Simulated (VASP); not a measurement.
Level of theory: PBE GGA with D3 dispersion (Becke-Johnson damping), VASP's PBE PAW potentials (set 64) (plane waves; VASP 6.6.1).

Input for VASP

**KPOINTS**
```
Automatic mesh
0
Gamma
 12 12 9
```

### INCAR
```
SYSTEM=AlB2
PREC=Accurate; ENCUT=520; LREAL=F
LASPH=T
EDIFF=1E-7; NELM=100; ALGO=Normal
ISMEAR=1; SIGMA=0.1
GGA=PE; IVDW=12
IBRION=2; NSW=30; ISIF=4
EDIFFG=-0.01
LWAVE=F; LCHARG=F
```

POSCAR:
```
AlB2
1
    1.5046814705    -2.6061843004     0.0000000000
    1.5046814705     2.6061843004     0.0000000000
    0.0000000000     0.0000000000     3.2746189813
Al B
1 2
Direct
  0.0000000000   0.0000000000   0.0000000000
  0.3333330000   0.6666670000   0.5000000000
  0.6666670000   0.3333330000   0.5000000000
```

POTCAR, in this order: Al B (PBE.64 set). Program: vasp_std.

Output of the run:

### OSZICAR
```
       N       E                     dE             d eps       ncg     rms          rms(c)
DAV:   1     0.441313373655E+01    0.44131E+01   -0.38558E+03  1624   0.866E+02
DAV:   2    -0.185298671130E+02   -0.22943E+02   -0.21730E+02  2200   0.121E+02
DAV:   3    -0.188195143963E+02   -0.28965E+00   -0.28761E+00  1976   0.158E+01
DAV:   4    -0.188202768532E+02   -0.76246E-03   -0.76244E-03  2504   0.690E-01
DAV:   5    -0.188202772155E+02   -0.36225E-06   -0.36226E-06  2008   0.118E-02    0.546E+00
DAV:   6    -0.174821293353E+02    0.13381E+01   -0.29212E+00  1768   0.101E+01    0.257E+00
DAV:   7    -0.172824510897E+02    0.19968E+00   -0.10225E+00  2032   0.594E+00    0.880E-01
DAV:   8    -0.172806318194E+02    0.18193E-02   -0.27461E-02  1688   0.156E+00    0.238E-01
DAV:   9    -0.172795815534E+02    0.10503E-02   -0.63653E-03  1840   0.474E-01    0.701E-02
DAV:  10    -0.172795764035E+02    0.51500E-05   -0.11253E-04  1984   0.103E-01    0.309E-02
DAV:  11    -0.172795759687E+02    0.43479E-06   -0.10180E-05  2080   0.248E-02    0.415E-03
DAV:  12    -0.172795758587E+02    0.10992E-06   -0.13305E-07  1992   0.364E-03    0.160E-03
DAV:  13    -0.172795758296E+02    0.29158E-07   -0.12048E-07  1424   0.209E-03
   1 F= -.18176331E+02 E0= -.18176193E+02  d E =-.181763E+02
       N       E                     dE             d eps       ncg     rms          rms(c)
DAV:   1    -0.172806815146E+02   -0.11057E-02   -0.22504E-02  2216   0.132E+00    0.101E-01
DAV:   2    -0.172801680702E+02    0.51344E-03   -0.12915E-03  1928   0.246E-01    0.491E-02
DAV:   3    -0.172800834057E+02    0.84665E-04   -0.40733E-04  2032   0.125E-01    0.159E-02
DAV:   4    -0.172800812600E+02    0.21456E-05   -0.13237E-05  1848   0.309E-02    0.498E-03
DAV:   5    -0.172800812216E+02    0.38388E-07   -0.11045E-06  1992   0.697E-03    0.182E-03
DAV:   6    -0.172800811938E+02    0.27869E-07   -0.87384E-08  1328   0.225E-03
   2 F= -.18176842E+02 E0= -.18176628E+02  d E =-.510629E-03
       N       E                     dE             d eps       ncg     rms          rms(c)
DAV:   1    -0.172802072256E+02   -0.12600E-03   -0.17682E-03  2208   0.371E-01    0.293E-02
DAV:   2    -0.172801674732E+02    0.39752E-04   -0.99053E-05  1960   0.685E-02    0.146E-02
DAV:   3    -0.172801603132E+02    0.71599E-05   -0.31723E-05  1976   0.348E-02    0.478E-03
DAV:   4    -0.172801597875E+02    0.52568E-06   -0.11046E-06  1888   0.884E-03    0.145E-03
DAV:   5    -0.172801597475E+02    0.40070E-07   -0.82672E-08  1240   0.194E-03
   3 F= -.18176919E+02 E0= -.18176747E+02  d E =-.587681E-03
```

File OUTCAR:
```
------------------------ aborting loop because EDIFF is reached ----------------------------------------
 Edisp (eV)   -0.89676
  FORCE on cell =-STRESS in cart. coord.  units (eV):
  Direction    XX          YY          ZZ          XY          YZ          ZX
  --------------------------------------------------------------------------------------
  Total      -0.82210    -0.82210    -0.82544     0.00000    -0.00000    -0.00000
  in kB     -51.28576   -51.28574   -51.49416     0.00000    -0.00000    -0.00000
  external pressure =      -51.36 kB  Pullay stress =        0.00 kB
  volume of cell :       25.68
      direct lattice vectors                 reciprocal lattice vectors
     1.502360167 -2.602163696  0.000000000     0.332809676 -0.192147789 -0.000000000
     1.502360167  2.602163696 -0.000000000     0.332809676  0.192147789  0.000000000
     0.000000000 -0.000000000  3.284746044     0.000000000  0.000000000  0.304437538
 POSITION                                       TOTAL-FORCE (eV/Angst)
 -----------------------------------------------------------------------------------
      0.00000     -0.00000      3.28475         0.000000      0.000000      0.000000
      1.50236      0.86739      1.64237        -0.000000      0.000000      0.000000
      1.50236     -0.86739      1.64237         0.000000     -0.000000     -0.000000
 -----------------------------------------------------------------------------------
    total drift:                                0.000000     -0.000000      0.000000
  FREE ENERGIE OF THE ION-ELECTRON SYSTEM (eV)
  ---------------------------------------------------
  free  energy   TOTEN  =       -18.1769189643 eV

  energy  without entropy=      -18.1764041006  energy(sigma->0) =      -18.17674734

 reached required accuracy - stopping structural energy minimisation
```
(Selected blocks of OUTCAR.)

CONTCAR:
```
AlB2
   1.00000000000000
     1.5023601667943807   -2.6021636956461212    0.0000000000000000
     1.5023601667943807    2.6021636956461212   -0.0000000000000000
     0.0000000000000000   -0.0000000000000000    3.2847460438439322
  Al              B
     1     2
Direct
     0.0000000000000000    0.0000000000000000    1.0000000000000000
     0.3333330000000032    0.6666669999999968    0.5000000000000000
     0.6666669999999968    0.3333330000000032    0.5000000000000000
```

The compound is AlB2 in the AlB2 type structure. This cell is one point of a volume scan, at 1.03 of the reference volume. Symmetry was kept, so distortions that lower it aren't found. The electron count is odd and the run is not spin-polarised, which forces a metal.
